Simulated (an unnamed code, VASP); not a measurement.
# Cross-check of SnS2 (1T-SnS2 bilayer, AB) between VASP and the unnamed code, part 2 of 2

Aim: how closely do two programs agree when they are given the same cell, functional and k mesh? Of the first pair: The structure shown is the start of the unnamed-code relaxation below; VASP solves that cell, so the two are compared at the walk's first step.

VASP 6.6.1 and the unnamed code.

So far: The structure; the unnamed code: relaxation, PBE with D3(BJ); VASP: single point, PBE with D3(BJ), start cell, pair 1.

## (3) VASP: single point, PBE with D3(BJ), start cell, pair 1 (continued)

Level of this step: PBE with D3(BJ); plane waves and PAW (S, Sn_d) (VASP).

Numbers of over 12 decimals in the logs are rounded to 6 here.

From OUTCAR (step 3):

```text
ion  position               nearest neighbor table
   1  0.667  0.333  0.425-   5 2.32   5 2.32   5 2.32
   2  0.333  0.667  0.466-   5 2.32   5 2.32   5 2.32
   3  0.000  0.000  0.534-   6 2.32   6 2.32   6 2.32
   4  0.667  0.333  0.575-   6 2.32   6 2.32   6 2.32
   5  0.000  0.000  0.446-   1 2.32   1 2.32   1 2.32   2 2.32   2 2.32   2 2.32
   6  0.333  0.667  0.554-   3 2.32   3 2.32   3 2.32   4 2.32   4 2.32   4 2.32

  LATTYP: Found a hexagonal cell.
 ALAT       =     3.7000000000
 C/A-ratio  =    11.9541443243

 Subroutine GETGRP returns: Found 12 space group operations
 (whereof  6 operations were pure point group operations)

The static configuration has the point symmetry C_3v.
 The point group associated with its full space group is D_3d.

 Found     19 irreducible k-points:

   k-points           NKPTS =     19   k-points in BZ     NKDIM =     19   number of bands    NBANDS=     32

   dimension x,y,z NGX =    24 NGY =   24 NGZ =  294
   dimension x,y,z NGXF=    48 NGYF=   48 NGZF=  588

   ENCUT  =  400.0 eV  29.40 Ry    5.42 a.u.   6.03  6.03 72.13*2*pi/ulx,y,z

   NELECT =      52.0000    total number of electrons

 k-points in reciprocal lattice and weights: Automatic mesh
   0.00000000  0.00000000  0.00000000       0.007
   0.08333333  0.00000000  0.00000000       0.042
   0.16666667  0.00000000  0.00000000       0.042
   0.25000000  0.00000000  0.00000000       0.042
   0.33333333  0.00000000  0.00000000       0.042
   0.41666667  0.00000000  0.00000000       0.042
   0.50000000  0.00000000  0.00000000       0.021
   0.08333333  0.08333333  0.00000000       0.042
   0.16666667  0.08333333  0.00000000       0.083
[...]
0.33333333  0.25000000  0.00000000       0.083
   0.33333333  0.33333333  0.00000000       0.014

 dipolmoment           0.000000      0.000000      0.000007 electrons x Angstroem

 average (electrostatic) potential at core
       1 -93.9568       2 -93.9885       3 -93.9885       4 -93.9567       5-109.9326
       6-109.9325

 E-fermi :  -2.1834

 k-point     1 :       0.0000    0.0000    0.0000
  band No.  band energies     occupation
    ...
     22      -5.4321      2.00000
     23      -5.3957      2.00000
     24      -5.3957      2.00000
     25      -4.7385      2.00000
     26      -4.0302      2.00000
     27      -1.4572      0.00000
     28      -1.2790      0.00000
     29       0.3867      0.00000
     30       0.6478      0.00000
     31       1.4093      0.00000
    ...

 k-point     2 :       0.0833    0.0000    0.0000
  band No.  band energies     occupation
    ...
     22      -5.2233      2.00000
     23      -4.8634      2.00000
     24      -4.7905      2.00000
     25      -4.1344      2.00000
     26      -3.6117      2.00000
     27      -0.9629      0.00000
     28      -0.8897      0.00000
     29       0.3711      0.00000
     30       0.7495      0.00000
     31       1.2595      0.00000
    ...

 k-point     3 :       0.1667    0.0000    0.0000
  band No.  band energies     occupation
    ...
     22      -5.1464      2.00000
     23      -4.3023      2.00000
     24      -4.1963      2.00000
     25      -3.5954      2.00000
     26      -3.2162      2.00000
     27      -0.4386      0.00000
     28      -0.3246      0.00000
     29       0.4096      0.00000
     30       0.9585      0.00000
     31       1.6854      0.00000
    ...

 Edisp (eV)   -1.88414

  Total      36.12028    36.12028    21.93946     0.00000     0.00000    -0.00000
  in kB     110.35892   110.35892    67.03202     0.00000     0.00000    -0.00000
  external pressure =       95.92 kB  Pullay stress =        0.00 kB

  energy-cutoff  :      400.00
  volume of cell :      524.39
      direct lattice vectors                 reciprocal lattice vectors
     3.700000000  0.000000000  0.000000000     0.270270270  0.156040613  0.000000000
    -1.850000000  3.204294000  0.000000000     0.000000000  0.312081226  0.000000000
     0.000000000  0.000000000 44.230334000     0.000000000  0.000000000  0.022608918

 POSITION                                       TOTAL-FORCE (eV/Angst)
 -----------------------------------------------------------------------------------
      1.85000      1.06810     18.80000        -0.000000      0.000000     -6.092013
     -0.00000      2.13620     20.61517         0.000000     -0.000000      6.040456
      0.00000      0.00000     23.61517        -0.000000      0.000000     -6.040456
      1.85000      1.06810     25.43033         0.000000     -0.000000      6.092013
      0.00000      0.00000     19.70758         0.000000      0.000000      0.057244
     -0.00000      2.13620     24.52275        -0.000000      0.000000     -0.057244
 -----------------------------------------------------------------------------------
    total drift:                               -0.000000      0.000000      0.001225

  FREE ENERGIE OF THE ION-ELECTRON SYSTEM (eV)
  ---------------------------------------------------
  free  energy   TOTEN  =       -21.0398383891 eV

  energy  without entropy=      -21.0398383769  energy(sigma->0) =      -21.03983838

 vacuum level on the upper side and lower side of the slab         2.837         2.837

 total charge
# of ion       s       p       d       tot
------------------------------------------
    1        1.361   2.537   0.000   3.897
    2        1.362   2.535   0.000   3.897
    3        1.362   2.535   0.000   3.897
    4        1.361   2.537   0.000   3.897
    5        1.027   1.408  10.378  12.813
    6        1.027   1.408  10.378  12.813
--------------------------------------------------
tot          7.499  12.959  20.755  41.214

[... 3 further parts left out ...]
```

## (4) Side by side

Known differences besides the potentials themselves: the unnamed code cuts the interaction across the vacuum, VASP repeats the sheet with a dipole correction (LDIPOL); the cutoff is 420 eV in the unnamed code and 400 eV in VASP. Total energies have different zeros and are not compared.

Forces (eV/Å; atoms numbered as in POSCAR):

| atom | unnamed code x, y, z | VASP x, y, z |
| --- | --- | --- |
| S1 | 0.000, 0.000, -6.114 | 0.000, 0.000, -6.092 |
| S2 | 0.000, 0.000, 6.063 | 0.000, 0.000, 6.040 |
| S3 | 0.000, 0.000, -6.063 | 0.000, 0.000, -6.040 |
| S4 | 0.000, 0.000, 6.114 | 0.000, 0.000, 6.092 |
| Sn5 | 0.000, 0.000, 0.057 | 0.000, 0.000, 0.057 |
| Sn6 | 0.000, 0.000, -0.057 | 0.000, 0.000, -0.057 |

The forces differ by 11 meV/Å r.m.s., which is 0.4 % of the r.m.s. force of 2.860 eV/Å (both taken over all components). Where the cell holds vacuum, a pressure given here is an average over it and none of the material.

## (5) the unnamed code: relaxation, PBE with D3(BJ)

This run makes the geometry at which the two programs are then compared.

The structure compared here is the end of the unnamed-code relaxation.

This is the run of step 2 again, met here at its other cell.

## (6) VASP: single point, PBE with D3(BJ), relaxed cell, pair 2

The same cell, functional, mesh and smearing now go to VASP, with its own data sets.

INCAR reads:

```
SYSTEM = SnS2
PREC = Accurate
ENCUT = 400
EDIFF = 1E-06
NELM = 120
ISMEAR = -1
SIGMA = 0.05
LREAL = .FALSE.
ALGO = Normal
GGA = PE
IVDW = 12
NBANDS = 32
LORBIT = 11
LWAVE = .FALSE.
LCHARG = .FALSE.
ISIF = 2
LDIPOL = .TRUE.
IDIPOL = 3
DIPOL = 0.5 0.5 0.5
LVHAR = .TRUE.
LASPH = .TRUE.
GGA_COMPAT = .FALSE.
EFERMI = MIDGAP
NELMDL = -8
KPAR = 2
```

POSCAR reads:

```
SnS2
1.0
    3.6659146740      0.0000000000      0.0000000000
   -1.8329573370      3.1747752358      0.0000000000
    0.0000000000      0.0000000000     44.2303336865
S Sn
4 2
Direct
    0.6666666667      0.3333333333      0.3993403537
    0.3333333333      0.6666666667      0.4663006381
    0.0000000000      0.0000000000      0.5336993619
    0.6666666667      0.3333333333      0.6006596463
    0.0000000000      0.0000000000      0.4328513075
    0.3333333333      0.6666666667      0.5671486925
```

KPOINTS reads:

```
Automatic mesh
0
Gamma
12 12 1
0 0 0
```

PAW data sets: S and Sn_d (PBE family, release 64).

On the command line:

```sh
mpirun -np 2 vasp_std
```

Output:

```text
[... set-up lines as in an earlier step ...]
 entering main loop
       N       E                     dE             d eps       ncg     rms          rms(c)
DAV:   1     0.391137483440E+03    0.39114E+03   -0.19849E+04  1512   0.110E+03
DAV:   2     0.255480347408E+02   -0.36559E+03   -0.35966E+03  1624   0.271E+02
DAV:   3    -0.251892107913E+02   -0.50737E+02   -0.50443E+02  1440   0.123E+02
DAV:   4    -0.273345961498E+02   -0.21454E+01   -0.21381E+01  1648   0.293E+01
[...]
DAV:  23    -0.263648667348E+02   -0.22487E-05   -0.46479E-08  1040   0.968E-04    0.836E-04
DAV:  24    -0.263648720578E+02   -0.53231E-05   -0.93750E-08   984   0.148E-03    0.109E-03
DAV:  25    -0.263648723023E+02   -0.24442E-06   -0.14724E-08   968   0.680E-04
   1 F= -.28010592E+02 E0= -.28010592E+02  d E =-.270742E-06
```

From OUTCAR (step 6):

```text
 Edisp (eV)   -1.64572

  Total      -0.10785    -0.10785    -0.08128     0.00000     0.00000     0.00000
  in kB      -0.33567    -0.33567    -0.25297     0.00000     0.00000     0.00000
  external pressure =       -0.31 kB  Pullay stress =        0.00 kB

 POSITION                                       TOTAL-FORCE (eV/Angst)
 -----------------------------------------------------------------------------------
      1.83296      1.05826     17.66296         0.000000      0.000000      0.004753
     -0.00000      2.11652     20.62463        -0.000000     -0.000000     -0.004768
      0.00000      0.00000     23.60570         0.000000      0.000000      0.004768
      1.83296      1.05826     26.56738        -0.000000     -0.000000     -0.004753
      0.00000      0.00000     19.14516         0.000000      0.000000     -0.000720
     -0.00000      2.11652     25.08518        -0.000000     -0.000000      0.000720
 -----------------------------------------------------------------------------------
    total drift:                               -0.000000      0.000000      0.000000

  FREE ENERGIE OF THE ION-ELECTRON SYSTEM (eV)
  ---------------------------------------------------
  free  energy   TOTEN  =       -28.0105921368 eV

  energy  without entropy=      -28.0105918661  energy(sigma->0) =      -28.01059200

[... 1 part as in an earlier step ...]

[... 2 further parts left out ...]
[key lines of the parts left out:]
E-fermi :  -3.0289
```

## (7) Differences

Both answers:

| quantity | unnamed code | VASP | difference |
| --- | --- | --- | --- |
| gap on the k mesh (eV) | 1.345 | 1.343 | +0.002 |

The largest component of a force difference here is 5 meV/Å. A gap on the mesh is an upper bound, since the band edges may lie between its points. Where the cell holds vacuum, a pressure given here is an average over it and none of the material.

## (8) Outcome

| Item | Value |
| --- | --- |
| r.m.s. force difference (single point, PBE with D3(BJ), start cell, pair 1) | 0.37 % of the r.m.s. force |
| difference in gap on the k mesh (single point, PBE with D3(BJ), relaxed cell, pair 2) | 0.0019 eV |

The r.m.s. force difference is 0.37 % of the r.m.s. force (single point, PBE with D3(BJ), start cell, pair 1), within the 3 % picked in this series as the mark of a large difference. How closely two codes agree says nothing of how well the functional describes the real material.

[Lines on the potential files, build, host, timing and source positions are cut from VASP's logs without a mark.]

[Logs are printed without paths, hosts, clocks, repeated set-up lines and the standing remarks that a program may print on its own settings, such as how far it seeks lower states.]

[Hosts, paths, dates, database ids (printed as entryN), source tags and the programs' standing remarks are cut or masked in the printed files.]

[VASP runs that did not converge can be left out without a line of their own.]
